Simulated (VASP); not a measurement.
Method: LDA (Ceperley-Alder, Perdew-Zunger), VASP's LDA PAW potentials (set 64) (plane waves; VASP 6.6.1).

A VASP calculation is set up with these files.

### INCAR
```
# general
SYSTEM  = PbS
PREC    = Accurate
ENCUT   = 400
LREAL   = .FALSE.
LASPH   = .TRUE.

# electronic loop
EDIFF   = 1E-7
NELM    = 100
ALGO    = Normal
LMAXMIX = 4

# smearing
ISMEAR  = 0
SIGMA   = 0.05

# ions
ISIF    = 2

# output
LWAVE   = .TRUE.
LCHARG  = .FALSE.
LORBIT  = 11
```

### POSCAR
```
PbS
1
    0.0000000000     2.9227693171     2.9227693171
    2.9227693171     0.0000000000     2.9227693171
    2.9227693171     2.9227693171     0.0000000000
Pb S
1 1
Direct
  0.0000000000   0.0000000000   0.0000000000
  0.5000000000   0.5000000000   0.5000000000
```

KPOINTS_OPT:
```
k-points along high-symmetry lines
16
Line-mode
Reciprocal
  0.000000   0.000000   0.000000 ! GAMMA
  0.500000   0.000000   0.500000 ! X

  0.500000   0.000000   0.500000 ! X
  0.625000   0.250000   0.625000 ! U

  0.375000   0.375000   0.750000 ! K
  0.000000   0.000000   0.000000 ! GAMMA

  0.000000   0.000000   0.000000 ! GAMMA
  0.500000   0.500000   0.500000 ! L

  0.500000   0.500000   0.500000 ! L
  0.500000   0.250000   0.750000 ! W

  0.500000   0.250000   0.750000 ! W
  0.500000   0.000000   0.500000 ! X
```

KPOINTS:
```
kpoints
0
Gamma
9 9 9
```

POTCAR, in this order: Pb_d S (LDA.64 set). Program: vasp_std.

The resulting files:

### OSZICAR
```
       N       E                     dE             d eps       ncg     rms          rms(c)
DAV:   1     0.145285047786E+03    0.14529E+03   -0.86767E+03   992   0.125E+03
DAV:   2     0.708067913814E+00   -0.14458E+03   -0.14145E+03  1028   0.331E+02
DAV:   3    -0.101855360902E+02   -0.10894E+02   -0.10730E+02  1322   0.965E+01
DAV:   4    -0.104145751146E+02   -0.22904E+00   -0.22894E+00  1108   0.171E+01
DAV:   5    -0.104233188352E+02   -0.87437E-02   -0.87436E-02  1380   0.303E+00    0.484E+00
DAV:   6    -0.100103615949E+02    0.41296E+00   -0.12724E+00  1490   0.937E+00    0.341E+00
DAV:   7    -0.100032321638E+02    0.71294E-02   -0.11528E-01  1024   0.199E+00    0.182E+00
DAV:   8    -0.999998507708E+01    0.32471E-02   -0.10941E-02  1184   0.125E+00    0.133E-01
DAV:   9    -0.999967129374E+01    0.31378E-03   -0.20500E-03  1440   0.433E-01    0.753E-02
DAV:  10    -0.999969495225E+01   -0.23659E-04   -0.13628E-04  1070   0.901E-02    0.413E-02
DAV:  11    -0.999969019984E+01    0.47524E-05   -0.21968E-05  1228   0.607E-02    0.124E-02
DAV:  12    -0.999969016148E+01    0.38362E-07   -0.97947E-07  1362   0.135E-02
   1 F= -.99996902E+01 E0= -.99996902E+01  d E =-.522960E-13
       N       E                     dE             ncg
       N       E                     dE             ncg
       N       E                     dE             ncg
```

File OUTCAR:
```
------------------------ aborting loop because EDIFF is reached ----------------------------------------
  FORCE on cell =-STRESS in cart. coord.  units (eV):
  Direction    XX          YY          ZZ          XY          YZ          ZX
  --------------------------------------------------------------------------------------
  Total        0.0051481      0.0051481      0.0051481      0.0000000      0.0000000     -0.0000000
  in kB        0.1651751      0.1651751      0.1651751      0.0000000      0.0000000     -0.0000000
  external PRESSURE =       0.1651751 kB  Pullay stress =       0.0000000 kB
  volume of cell :       49.94
      direct lattice vectors                 reciprocal lattice vectors
     0.000000000  2.922769317  2.922769317    -0.171070634  0.171070634  0.171070634
     2.922769317  0.000000000  2.922769317     0.171070634 -0.171070634  0.171070634
     2.922769317  2.922769317  0.000000000     0.171070634  0.171070634 -0.171070634
  FREE ENERGIE OF THE ION-ELECTRON SYSTEM (eV)
  ---------------------------------------------------
  free  energy   TOTEN  =        -9.9996901615 eV

  energy  without entropy=       -9.9996901615  energy(sigma->0) =       -9.99969016

 total charge

# of ion       s       p       d       tot
------------------------------------------
    1        1.480   0.553   9.845  11.878
    2        1.354   2.323   0.000   3.676
--------------------------------------------------
tot          2.834   2.875   9.845  15.554
```
(Selected blocks of OUTCAR.)

The compound is PbS in the rock salt structure. It was relaxed first.
